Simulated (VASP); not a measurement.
## BiAsP2 with SCAN: from relaxation to properties

What structure does BiAsP2 take at this level, and what are its properties? The steps: rough relaxation of the start cell, relaxing cell and atoms (SCAN), density, ELF and potential (SCAN), bands along the symmetry lines (SCAN), total and projected DOS (SCAN) and zone-centre phonons (SCAN). The cell is invented: it takes the structure of a Materials Project entry for AsP (space group 160 there), with some of its atoms replaced by other elements, volume scaled by an estimate. It may not be a known or stable phase.

Main program and level: VASP 6.6.1; SCAN; plane waves and PAW (Bi_d, As, P); invented cell.

This is a report of a sequence of runs, with most program output left out.

### Step 1. Set-up

Before any relaxation, the start is as follows. Symmetry: Cm, No. 8, monoclinic system. Conventional cell: a = 7.111 Å, b = 3.752 Å, c = 6.499 Å, α = 90.00°, β = 107.74°, γ = 90.00°. Bi has 3 P at 2.49 Å nearest. Nearest to As lie 3 P at 2.49 Å. Nearest to P lie 1 As at 2.49 Å and 2 Bi at 2.49 Å. Nearest to P lie 1 Bi at 2.49 Å and 2 As at 2.49 Å. It derives from AsP. it takes the structure of a Materials Project entry for AsP (space group 160 there), with some of its atoms replaced by other elements, volume scaled by an estimate. Farther neighbours are not listed.

### Step 2. Rough relaxation of the start cell

The start is only an estimate, so a cheap relaxation brings it near a minimum before any careful run. SCAN adds the kinetic-energy density; it is numerically more delicate than r2SCAN.

INCAR reads:

```
SYSTEM = BiAsP2
PREC = Normal
ENCUT = 400
EDIFF = 1E-05
NELM = 60
ISMEAR = 0
SIGMA = 0.05
LREAL = .FALSE.
ALGO = Normal
METAGGA = SCAN
LASPH = .TRUE.
NBANDS = 21
LORBIT = 11
LWAVE = .FALSE.
LCHARG = .FALSE.
KPAR = 2
IBRION = 2
NSW = 40
ISIF = 3
EDIFFG = -0.04
```

POSCAR reads:

```
BiAsP2
1.0
    3.5556080000     -1.8760580000      0.0000000000
    3.5556080000      1.8760580000      0.0000000000
   -1.9797420000      0.0000000000      6.1899700000
Bi As P
1 1 2
Direct
    0.8412155000      0.8412155000      0.6137385000
    0.3412155000      0.3412155000      0.1137385000
    0.1587845000      0.1587845000      0.3862615000
    0.6587845000      0.6587845000      0.8862615000
```

KPOINTS reads:

```
Automatic mesh
0
Gamma
5 5 3
0 0 0
```

PAW data sets: Bi_d, As and P (PBE family, release 64).

Run with:

```bash
> mpirun -np 2 vasp_std
```

It took 8.1 min on 2 MPI ranks of AMD EPYC 7R43, shared host; peak memory 0.25 GiB; 16 min of CPU time.

The k-mesh is coarse for a metal. This relaxation is a rough one on cheap settings, only to bring the start near its minimum. The PAW data sets were made with PBE, which is usual practice but a small mismatch for other functionals. After so large a change of volume the plane waves of the start cell no longer fit, so the final stress carries a basis-set error. The run keeps the 2 symmetry operations of its start, so it cannot find a distortion of lower symmetry.

The steps of the relaxation:

```csv
step,energy less that of the first step (eV),largest force (eV/Å),pressure (GPa),volume (Å³)
1,0.0000,2.6609,10.31,82.58
2,-0.3139,1.1351,-7.27,99.50
3,-0.5235,1.0747,-2.10,92.17
4,-0.5237,1.0802,-2.03,91.97
5,-0.6362,0.3919,-0.27,90.11
6,-0.6512,0.2337,0.73,89.12
7,-0.6513,0.2338,0.75,89.20
8,-0.6574,0.1480,-0.07,90.33
9,-0.6576,0.1669,-0.23,90.65
10,-0.6620,0.1435,0.01,90.77
11,-0.6630,0.1268,0.18,90.84
12,-0.6631,0.1209,0.24,90.87
13,-0.6658,0.0726,-0.04,91.48
14,-0.6663,0.0911,-0.16,91.88
15,-0.6663,0.0996,-0.21,92.02
16,-0.6672,0.0949,0.15,91.92
17,-0.6673,0.0698,0.07,91.95
18,-0.6679,0.0434,0.01,92.11
19,-0.6679,0.0437,0.00,92.22
20,-0.6681,0.0168,-0.02,92.28
```

| cell as run | before | after | change |
| --- | --- | --- | --- |
| a (Å) | 4.020 | 4.256 | +5.9 % |
| b (Å) | 4.020 | 4.256 | +5.9 % |
| c (Å) | 6.499 | 6.616 | +1.8 % |
| α (°) | 105.63 | 105.80 | +0.2 % |
| β (°) | 105.63 | 105.80 | +0.2 % |
| γ (°) | 55.64 | 53.98 | -3.0 % |
| volume (Å³/atom) | 20.65 | 23.07 | +11.7 % |

The atoms that moved most (Å, as changes of fractional coordinates times the final cell):

```
atom      dx     dy      dz  length
  P3   0.020  0.000  -0.142   0.143
  P4   0.018  0.000   0.134   0.135
 As2  -0.129  0.000  -0.003   0.129
 Bi1   0.091  0.000   0.011   0.091
```

The relaxed structure:

```
Bi As P
1.0
     3.79196   -1.93135    0.02638
     3.79196    1.93135    0.02638
    -2.06535    0.00000    6.28575
Bi As P
1 1 2
Direct
  0.85362 0.85362 0.61534
  0.32412 0.32412 0.11338
  0.15535 0.15535 0.36372
  0.66691 0.66691 0.90756
```

This step gave:

| Item | Value |
| --- | --- |
| electrons | 30 |
| bands | 21 |
| irreducible k-points | 24 |
| symmetry operations | 2 |
| free energy (TOTEN) | -118.8795 eV |
| energy at zero smearing | -118.8791 eV |
| Fermi energy | 6.410 eV |
| pressure | -0.01666 GPa |
| metallic | yes |
| SCF cycles over all ionic steps | 126 |

It ends with a largest force of 0.017 eV/Å and a pressure of -0.02 GPa.

### Step 3. Relaxing cell and atoms (SCAN)

Properties are meant for the cell that this level of theory prefers, so cell and atoms are relaxed first (ISIF = 3) until forces and stress are small; EDIFFG sets the threshold.

INCAR reads:

```
SYSTEM = BiAsP2
PREC = Accurate
ENCUT = 400
EDIFF = 1E-06
NELM = 100
ISMEAR = 0
SIGMA = 0.05
LREAL = .FALSE.
ALGO = Normal
METAGGA = SCAN
LASPH = .TRUE.
NBANDS = 21
LORBIT = 11
LWAVE = .FALSE.
LCHARG = .FALSE.
KPAR = 2
IBRION = 2
NSW = 60
ISIF = 3
EDIFFG = -0.01
```

POSCAR reads:

```
BiAsP2
1.0
    3.7919566496     -1.9313516158      0.0263754877
    3.7919566496      1.9313516158      0.0263754877
   -2.0653511107      0.0000000000      6.2857485570
Bi As P
1 1 2
Direct
    0.8536223399      0.8536223399      0.6153432407
    0.3241174586      0.3241174586      0.1133752438
    0.1553464576      0.1553464576      0.3637230303
    0.6669137439      0.6669137439      0.9075584853
```

KPOINTS reads:

```
Automatic mesh
0
Gamma
7 7 4
0 0 0
```

Run with:

```bash
> mpirun -np 2 vasp_std
```

Run time: 27 min. Hardware: 2 MPI ranks; peak memory 0.45 GiB; 53 min of CPU time.

Step by step:

| step | energy less that of the first step (eV) | largest force (eV/Å) | pressure (GPa) | volume (Å³) |
| --- | --- | --- | --- | --- |
| 1 | 0.0000 | 0.1243 | 0.10 | 92.28 |
| 2 | -0.0013 | 0.0437 | -0.16 | 92.48 |
| 3 | -0.0013 | 0.0336 | -0.19 | 92.51 |
| 4 | -0.0019 | 0.0208 | -0.01 | 92.22 |
| 5 | -0.0019 | 0.0242 | 0.00 | 92.17 |
| 6 | -0.0018 | 0.0320 | 0.07 | 92.09 |
| 7 | -0.0019 | 0.0268 | 0.03 | 92.15 |
| 8 | -0.0020 | 0.0193 | -0.02 | 92.14 |
| 9 | -0.0020 | 0.0181 | -0.05 | 92.14 |
| 10 | -0.0021 | 0.0117 | -0.03 | 92.07 |
| 11 | -0.0022 | 0.0200 | -0.01 | 91.97 |
| 12 | -0.0022 | 0.0149 | -0.02 | 91.92 |
| 13 | -0.0022 | 0.0157 | 0.02 | 91.79 |
| 14 | -0.0022 | 0.0104 | 0.01 | 91.84 |
| 15 | -0.0023 | 0.0077 | -0.01 | 91.82 |

```
     cell as run  before   after  change
           a (Å)   4.256   4.230  -0.6 %
           b (Å)   4.256   4.230  -0.6 %
           c (Å)   6.616   6.641  +0.4 %
           α (°)  105.80  105.89  +0.1 %
           β (°)  105.80  105.89  +0.1 %
           γ (°)   53.98   54.29  +0.6 %
volume (Å³/atom)   23.07   22.96  -0.5 %
```

The atoms that moved most (Å, as changes of fractional coordinates times the final cell):

| atom | dx | dy | dz | length |
| --- | --- | --- | --- | --- |
| As2 | 0.002 | 0.000 | 0.013 | 0.013 |
| P4 | 0.001 | 0.000 | -0.013 | 0.013 |
| P3 | -0.011 | 0.000 | -0.006 | 0.013 |
| Bi1 | 0.008 | 0.000 | 0.005 | 0.010 |

The relaxed structure:

```xyz
4
Lattice="3.7645 -1.9301 0.0152 3.7645 1.9301 0.0152 -2.0692 0.0000 6.3105" Properties=species:S:1:pos:R:3 pbc="T T T"
Bi    5.1617    0.0000    3.9145
As    2.2077    0.0000    0.7385
P     0.4056    0.0000    2.2945
P     3.1443    0.0000    5.7343
```

Numbers from this step:

| Item | Value |
| --- | --- |
| irreducible k-points | 60 |
| free energy (TOTEN) | -118.8578 eV |
| energy at zero smearing | -118.8576 eV |
| Fermi energy | 6.517 eV |
| pressure | -0.008423 GPa |
| SCF cycles over all ionic steps | 107 |

It ends with a largest force of 0.008 eV/Å and a pressure of -0.01 GPa.

### Step 4. Density, ELF and potential (SCAN)

A single point on the relaxed cell gives a clean self-consistent state, with density, ELF and potential written out.

INCAR: that of step 3 with these lines changed.

```diff
@@ -14,7 +14,5 @@
 LWAVE = .FALSE.
-LCHARG = .FALSE.
-KPAR = 2
-IBRION = 2
-NSW = 60
-ISIF = 3
-EDIFFG = -0.01
+LCHARG = .TRUE.
+ISIF = 2
+LELF = .TRUE.
+LVHAR = .TRUE.
```

POSCAR reads:

```
BiAsP2
1.0
    3.7644573498     -1.9300774390      0.0152129743
    3.7644573498      1.9300774390      0.0152129743
   -2.0692443336      0.0000000000      6.3105029920
Bi As P
1 1 2
Direct
    0.8549401531      0.8549401531      0.6161950314
    0.3249651231      0.3249651231      0.1154669446
    0.1535998076      0.1535998076      0.3628545033
    0.6664949162      0.6664949162      0.9054835209
```

KPOINTS is that of step 3.

Run with:

```bash
> mpirun -np 2 vasp_std
```

Run time: 3 min. Hardware: 2 MPI ranks; peak memory 0.33 GiB; 5.9 min of CPU time.

Numbers from this step:

- SCF cycles: 15
- bands: 22
- free energy (TOTEN): -118.8577 eV
- energy at zero smearing: -118.8574 eV
- pressure: -0.008937 GPa

Valence electrons inside each PAW sphere by angular momentum. Sphere charges, by row:

| atom | s (e) | p (e) | d (e) | tot (e) |
| --- | --- | --- | --- | --- |
| Bi1 | 1.588 | 1.272 | 9.946 | 12.81 |
| As2 | 1.31 | 1.309 | 0.06 | 2.679 |
| P3 | 1.09 | 1.355 | 0 | 2.445 |
| P4 | 1.087 | 1.345 | 0 | 2.432 |

Electrostatic potential energy in the ac plane of the conventional cell at fractional y = 0.000, with atoms of Bi and As and P within 0.2 Å of it. With pseudopotentials it is smooth inside the atoms' cores, unlike the true potential.

Values in eV, 10 rows by 16 columns, each cell a mean:
```
  3   3   2  -2  -8  -8  -1   2   0 -20 -36 -37 -36  -5   2   3
  3   3   3   2   2   3   3   3  -4 -36 -34 -37 -22  -3  -1   1
  1   3   3   3   3   3   3   3   0 -10 -17 -10 -12 -37 -41 -12
  0   2   1   0   1   2   3   3   3   2   1  -7 -52 -86 -74 -18
  0  -7 -23 -24 -10  -1   2   3   3   3   1  -6 -31 -44 -21  -2
-14 -61 -83 -78 -33  -3   2   3   3   2   2   0  -1  -1   1   0
-32 -80 -85 -64 -17  -1   2   2   2   2   2   2   2   3   2  -2
-11 -29 -27 -10  -5 -13 -13  -3   2   3   3   3   3   3   2  -1
  1   0   0  -7 -46 -79 -65 -12   1   3   2   2   2   2   2   2
  3   3   0 -13 -60 -73 -38  -3   2   0  -8 -15  -9  -1   2   3
```
Columns run along a (7.5 Å; values clipped at the 3rd and 97th percentile), rows up along c (6.6 Å), edges of the conventional cell, whose origin can differ from the input's. Atoms in or near the plane, at fractional coordinates: Bi at (0.15, 0.38), As at (0.68, 0.88), P at (0.85, 0.64), P at (0.33, 0.09).

ELF in the ac plane of the conventional cell at fractional y = 0.000, with atoms of Bi and As and P within 0.2 Å of it. It is the smooth field of the valence electrons, not physical close to the nuclei.

Ten even steps from '_' (0.02) to '@' (0.93), each cell a mean:
```
____..--**########==::**@@@@%%####++--..__
______::==++++==::..==@@@@%%****##++--::..
::____....::....__..**@@@@%%######**++++==
++::______________..##@@@@@@%%%%%%%%%%%%%%
%%--______________..==%%%%%%%%%%@@%%%%@@@@
%%==________________..==++++**####++++%%@@
##::............______....--++**++--==%%@@
==::--==----::..__________::++****++##%%##
--==++++++==--::__________::++##%%######==
==++==----====::__________::==******++--::
++++----::====::..________..::----::....==
**==::::--++==----::..______......____::==
**++====++==++******==..______________::==
++++++++++**%%%%@@%%##==..____________..==
--======**%%%%%%%%@@@@++..______________::
..::::++##%%++==%%@@@@++..__..::::..______
____::++##**--==%%@@##--..--++++==--..____
____::==**##**##%%%%==::++##%%##**++::____
```
Columns run along a (7.5 Å), rows up along c (6.6 Å), edges of the conventional cell, whose origin can differ from the input's. Atoms in or near the plane, at fractional coordinates: Bi at (0.15, 0.38), As at (0.68, 0.88), P at (0.85, 0.64), P at (0.33, 0.09).

Valence density in the ac plane of the conventional cell at fractional y = 0.000, with atoms of Bi and As and P within 0.2 Å of it. It is the smooth field of the valence electrons, not physical close to the nuclei.

Ten steps, logarithmic in the rise over the least value, from '_' (-0.09 × 1e0 e/Å³) to '@' (9.15 × 1e0 e/Å³), each cell a mean:
```
....::::--======--::::--====--====--::::..
....::::::----::::::::--==--__--==--::::::
::::::::::::::::::::::====--..====----::::
::::::............::::--==============----
--::::............::::----================
--::::....::::::::::::::::----====----====
--::::::::::::::::....::::::--====__..====
::::--------::::::......::::--==========--
::--++****==--::::......::::--========----
--++##%%%%**==::::......::::::--------::::
==##@@@@@@**==::::......::::::::::::::::--
++##@@@@%%++--::::::::::::::::::::..::::--
++##%%##**==------::::::::::..........::--
==++++++==========----::::............::::
::--------==========--::::........::::::::
::::::----==--..====--::::::::::::::::::::
....::--====::..====--::::::------::::::..
....::--==========--::::----====----::::..
```
Columns run along a (7.5 Å), rows up along c (6.6 Å), edges of the conventional cell, whose origin can differ from the input's. Atoms in or near the plane, at fractional coordinates: Bi at (0.15, 0.38), As at (0.68, 0.88), P at (0.85, 0.64), P at (0.33, 0.09).

In this run the pressure is -0.01 GPa, small enough to go on.

### Step 5. Bands along the symmetry lines (SCAN)

The mesh alone shows little of the dispersion and can miss band extrema, so KPOINTS_OPT adds a path through the symmetry points after the self-consistent cycle.

INCAR reads:

```
SYSTEM = BiAsP2
PREC = Accurate
ENCUT = 400
EDIFF = 1E-06
NELM = 100
ISMEAR = 0
SIGMA = 0.05
LREAL = .FALSE.
ALGO = Normal
METAGGA = SCAN
LASPH = .TRUE.
NBANDS = 29
LORBIT = 11
LWAVE = .FALSE.
LCHARG = .FALSE.
KPAR = 2
```

POSCAR is that of step 4.

KPOINTS is that of step 4.

KPOINTS_OPT reads:

```
Line mode
16
Line-mode
Reciprocal
  0.00000000   0.00000000   0.00000000 GAMMA
  0.50000000   0.50000000  -1.00000000 Y

  0.50000000   0.50000000  -1.00000000 Y
  0.38180031   0.38180031  -1.16438186 F

  0.38180031   0.38180031  -1.16438186 F
  0.50000000   0.50000000  -0.50000000 L

  0.50000000   0.50000000  -0.50000000 L
  0.70273426   0.29726574  -0.50000000 I

  0.29726574  -0.29726574   0.50000000 I1
  0.00000000   0.00000000   0.50000000 Z

  0.00000000   0.00000000   0.50000000 Z
  0.61819969   0.61819969   0.16438186 F1

  0.50000000   0.50000000  -1.00000000 Y
  0.63476087   0.36523913  -1.00000000 X1

  0.36523913  -0.36523913   0.00000000 X
  0.00000000   0.00000000   0.00000000 GAMMA

  0.00000000   0.00000000   0.00000000 GAMMA
  0.50000000   0.00000000  -0.50000000 N

  0.50000000   0.00000000   0.00000000 M
  0.00000000   0.00000000   0.00000000 GAMMA
```

Run with:

```bash
> mpirun -np 2 vasp_std
```

Run time: 9.4 min. Hardware: 2 MPI ranks; peak memory 0.54 GiB; 19 min of CPU time.

Spin-orbit coupling is off here; with elements this heavy it splits and shifts levels by tenths of an eV or more. The path was typed for another setting of this lattice: F, F1, X, X1 and Y lie outside the first zone, so these labels don't mark the standard points and true extrema may be missed.

This step gave:

- bands: 29
- pressure: -0.008013 GPa

Electronic bands along the path, in eV, zero at the Fermi level; # counts the bands kept:

```csv
point,#5,#6,#7,#8,#9,#10,#11,#12
Γ,-2.44,-1.98,-1.68,-0.59,-0.30,0.60,1.40,2.15
0.53 of the way,-3.87,-2.31,-2.15,-0.78,1.18,1.69,2.35,2.90
Y,-4.19,-1.88,-1.61,-0.65,0.77,0.79,1.78,2.11
0.53 of the way,-3.83,-2.21,-1.81,-0.40,0.72,1.13,1.83,2.41
F,-3.21,-2.69,-2.13,-0.35,0.90,1.83,1.99,2.82
0.53 of the way,-3.89,-3.08,-1.89,-0.39,0.93,1.15,2.05,2.82
L,-4.02,-2.77,-2.32,-1.88,2.15,3.14,3.27,3.60
0.53 of the way,-4.65,-4.01,-0.74,-0.45,0.96,1.15,3.41,4.11
I,-4.15,-3.46,-2.29,-2.01,1.57,1.94,2.88,3.72
jump to I1,-4.15,-3.46,-2.29,-2.01,1.57,1.94,2.88,3.72
0.47 of the way,-3.38,-3.21,-2.76,-2.27,1.61,1.94,2.32,2.65
Z,-2.43,-1.78,-1.68,-1.21,0.77,1.59,1.89,2.10
0.47 of the way,-4.03,-3.04,-1.91,-0.39,1.00,1.38,2.31,3.16
F1,-3.21,-2.69,-2.13,-0.35,0.90,1.83,1.99,2.82
jump to Y,-4.19,-1.88,-1.61,-0.65,0.77,0.79,1.78,2.11
0.47 of the way,-4.04,-2.94,-2.37,-0.08,0.58,1.32,2.75,2.90
X1,-3.79,-3.52,-3.24,-0.56,1.07,2.99,3.25,3.44
jump to X,-3.79,-3.52,-3.24,-0.56,1.07,2.99,3.25,3.44
0.53 of the way,-3.93,-2.13,-1.92,-1.56,0.94,1.22,1.53,3.56
Γ,-2.44,-1.98,-1.68,-0.59,-0.30,0.60,1.40,2.15
0.47 of the way,-2.94,-2.48,-2.27,-1.56,1.35,2.09,2.24,2.65
N,-4.20,-2.80,-2.63,-0.49,-0.08,0.53,1.45,1.93
jump to M,-4.06,-3.43,-3.03,-2.60,2.60,2.87,2.98,3.69
0.53 of the way,-3.26,-2.74,-2.36,-0.94,1.20,1.64,2.02,2.86
Γ,-2.44,-1.98,-1.68,-0.59,-0.30,0.60,1.40,2.15
```

Of the projections kept (Bi, As, P), the largest for each band there; the rest of the weight can lie on other orbitals:

```
point       #5      #6      #7      #8       #9      #10     #11      #12
    Γ   P 0.57  P 0.56  P 0.62  P 0.48   P 0.48  Bi 0.41  P 0.36  Bi 0.52
    Y   P 0.48  P 0.56  P 0.60  P 0.49  Bi 0.43  As 0.36  P 0.49  Bi 0.53
    F   P 0.48  P 0.52  P 0.56  P 0.54   P 0.37  Bi 0.38  P 0.47  Bi 0.44
    L  As 0.51  P 0.53  P 0.50  P 0.47   P 0.49   P 0.42  P 0.47  Bi 0.40
    I   P 0.48  P 0.49  P 0.51  P 0.48   P 0.43   P 0.47  P 0.40   P 0.45
   I1   P 0.48  P 0.49  P 0.51  P 0.48   P 0.43   P 0.47  P 0.40   P 0.45
```

There is no gap at this level.

(Part 1 of 2 ends here.)

[Lines on the potential files, build, host, timing and source positions are cut from VASP's logs without a mark.]

[Logs are printed without paths, hosts, clocks, repeated set-up lines and the standing remarks that a program may print on its own settings, such as how far it seeks lower states.]

[Hosts, paths, dates, database ids (printed as entryN), source tags and the programs' standing remarks are cut or masked in the printed files.]

[A measured line is paired with the nearest computed mode of its activity, which favours agreement.]

[In band tables of VASP the shares of atoms and orbitals are scaled to a sum of 1 inside the atoms' spheres.]
